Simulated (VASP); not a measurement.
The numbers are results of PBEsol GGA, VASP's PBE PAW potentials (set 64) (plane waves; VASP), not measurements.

Input for VASP

### POSCAR
```
InP
1
    4.2104257010     0.0000000000     0.0000000000
    0.0000000000     4.2104257010     0.0000000000
    0.0000000000     0.0000000000     5.7993211608
In P
2 2
Direct
  0.0000000000   0.0000000000   0.0000000000
  0.5000000000   0.5000000000   0.5000000000
  0.5000000000   0.0000000000   0.2500000000
  0.0000000000   0.5000000000   0.7500000000
```

### INCAR
```
ISMEAR = 0   # Gaussian
LATTICE_CONSTRAINTS = .FALSE. .FALSE. .TRUE.
IBRION = 2
EDIFF = 1E-6   # SCF stop (eV)
NELM = 100   # most electronic steps
ENCUT = 500   # plane-wave cut-off (eV)
LMAXMIX = 4
SYSTEM = InP
GGA = PS
ALGO = Normal
NSW = 30
SIGMA = 0.05
LREAL = .False.
EDIFFG = -0.01
PREC = Accurate
LWAVE = .False.
LASPH = .True.   # aspherical one-centre terms
LCHARG = .False.
ISIF = 3   # ions, shape and volume
```

KPOINTS:
```
Automatic mesh
0
Gamma
5 5 4
```

POTCAR, in this order: In_d P (PBE.64 set). Program: vasp_std.

What VASP printed:

**OSZICAR**
```
       N       E                     dE             d eps       ncg     rms          rms(c)
DAV:   1     0.290487002550E+03    0.29049E+03   -0.16286E+04   792   0.179E+03
DAV:   2     0.103430589670E+02   -0.28014E+03   -0.27579E+03   810   0.419E+02
DAV:   3    -0.179099544135E+02   -0.28253E+02   -0.27949E+02  1002   0.148E+02
DAV:   4    -0.190202047911E+02   -0.11103E+01   -0.11085E+01   952   0.314E+01
DAV:   5    -0.190803290653E+02   -0.60124E-01   -0.60120E-01  1228   0.631E+00    0.755E+00
DAV:   6    -0.183422531067E+02    0.73808E+00   -0.16733E+00  1074   0.192E+01    0.430E+00
DAV:   7    -0.182884234878E+02    0.53830E-01   -0.57806E-01  1248   0.522E+00    0.152E+00
DAV:   8    -0.182814200344E+02    0.70035E-02   -0.73771E-02  1182   0.334E+00    0.528E-01
DAV:   9    -0.182808244644E+02    0.59557E-03   -0.13392E-02  1092   0.183E+00    0.203E-01
DAV:  10    -0.182807431365E+02    0.81328E-04   -0.12192E-03  1236   0.460E-01    0.125E-01
DAV:  11    -0.182807947100E+02   -0.51574E-04   -0.38565E-04  1196   0.168E-01    0.881E-02
DAV:  12    -0.182807951709E+02   -0.46086E-06   -0.23843E-05   930   0.393E-02    0.304E-02
DAV:  13    -0.182807963506E+02   -0.11798E-05   -0.30033E-06   756   0.929E-03    0.112E-02
DAV:  14    -0.182807961197E+02    0.23089E-06   -0.16358E-06   616   0.812E-03
   1 F= -.18280796E+02 E0= -.18280796E+02  d E =-.182808E+02
       N       E                     dE             d eps       ncg     rms          rms(c)
DAV:   1    -0.182825884156E+02   -0.17921E-02   -0.52171E-02   956   0.348E+00    0.258E-01
DAV:   2    -0.182813223741E+02    0.12660E-02   -0.39275E-03   984   0.115E+00    0.110E-01
DAV:   3    -0.182810215301E+02    0.30084E-03   -0.78188E-04   984   0.516E-01    0.379E-02
DAV:   4    -0.182810131014E+02    0.84286E-05   -0.82044E-05  1026   0.982E-02    0.217E-02
DAV:   5    -0.182810126635E+02    0.43789E-06   -0.53797E-06   976   0.391E-02
   2 F= -.18281013E+02 E0= -.18281013E+02  d E =-.216544E-03
       N       E                     dE             d eps       ncg     rms          rms(c)
DAV:   1    -0.182826131608E+02   -0.16001E-02   -0.49472E-02   968   0.340E+00    0.250E-01
DAV:   2    -0.182814117418E+02    0.12014E-02   -0.37052E-03   972   0.111E+00    0.107E-01
DAV:   3    -0.182811268785E+02    0.28486E-03   -0.74458E-04  1012   0.502E-01    0.381E-02
DAV:   4    -0.182811192677E+02    0.76109E-05   -0.76740E-05  1002   0.952E-02    0.218E-02
DAV:   5    -0.182811187865E+02    0.48120E-06   -0.50951E-06   980   0.383E-02
   3 F= -.18281119E+02 E0= -.18281119E+02  d E =-.322667E-03
       N       E                     dE             d eps       ncg     rms          rms(c)
DAV:   1    -0.182813924565E+02   -0.27319E-03   -0.11727E-02   962   0.166E+00    0.122E-01
DAV:   2    -0.182811134609E+02    0.27900E-03   -0.88175E-04   978   0.543E-01    0.528E-02
DAV:   3    -0.182810436437E+02    0.69817E-04   -0.17548E-04  1002   0.247E-01    0.173E-02
DAV:   4    -0.182810385924E+02    0.50513E-05   -0.18641E-05  1008   0.473E-02    0.967E-03
DAV:   5    -0.182810366976E+02    0.18948E-05   -0.71418E-07   530   0.173E-02    0.187E-03
DAV:   6    -0.182810366607E+02    0.36831E-07   -0.74784E-07   474   0.997E-03
   4 F= -.18281037E+02 E0= -.18281037E+02  d E =-.240541E-03
```

### OUTCAR
```
------------------------ aborting loop because EDIFF is reached ----------------------------------------
  FORCE on cell =-STRESS in cart. coord.  units (eV):
  Direction    XX          YY          ZZ          XY          YZ          ZX
  --------------------------------------------------------------------------------------
  Total       -0.6072817     -0.6072817      0.0048028      0.0000000      0.0000000     -0.0000000
  in kB       -9.4926427     -9.4926427      0.0750741      0.0000000      0.0000000     -0.0000000
  external PRESSURE =      -6.3034037 kB  Pullay stress =       0.0000000 kB
  volume of cell :      102.50
      direct lattice vectors                 reciprocal lattice vectors
     4.210425701  0.000000000  0.000000000     0.237505675  0.000000000  0.000000000
     0.000000000  4.210425701  0.000000000     0.000000000  0.237505675  0.000000000
     0.000000000  0.000000000  5.781781156     0.000000000  0.000000000  0.172957082
  FREE ENERGIE OF THE ION-ELECTRON SYSTEM (eV)
  ---------------------------------------------------
  free  energy   TOTEN  =       -18.2810366607 eV

  energy  without entropy=      -18.2810366607  energy(sigma->0) =      -18.28103666

 reached required accuracy - stopping structural energy minimisation
```
(Selected blocks of OUTCAR.)

File CONTCAR:
```
InP
   1.00000000000000
     4.2104257010000001    0.0000000000000000    0.0000000000000000
     0.0000000000000000    4.2104257010000001    0.0000000000000000
     0.0000000000000000    0.0000000000000000    5.7817811564196031
  In              P
     2     2
Direct
     0.0000000000000000    0.0000000000000000    0.0000000000000000
     0.5000000000000000    0.5000000000000000    0.5000000000000000
     0.5000000000000000    0.0000000000000000    0.2500000000000000
     0.0000000000000000    0.5000000000000000    0.7500000000000000
```

The compound is InP in the zinc blende structure. This is a bulk cell, without surfaces, held at an in-plane strain of +1 % and +1 % as in an epitaxial film. The coarse 5 × 5 × 4 mesh samples the in-plane and c axes unequally, which can distort even unstrained zinc blende, so the relaxed c isn't converged well enough to give a Poisson ratio. Symmetry was kept, so distortions that lower it aren't found.
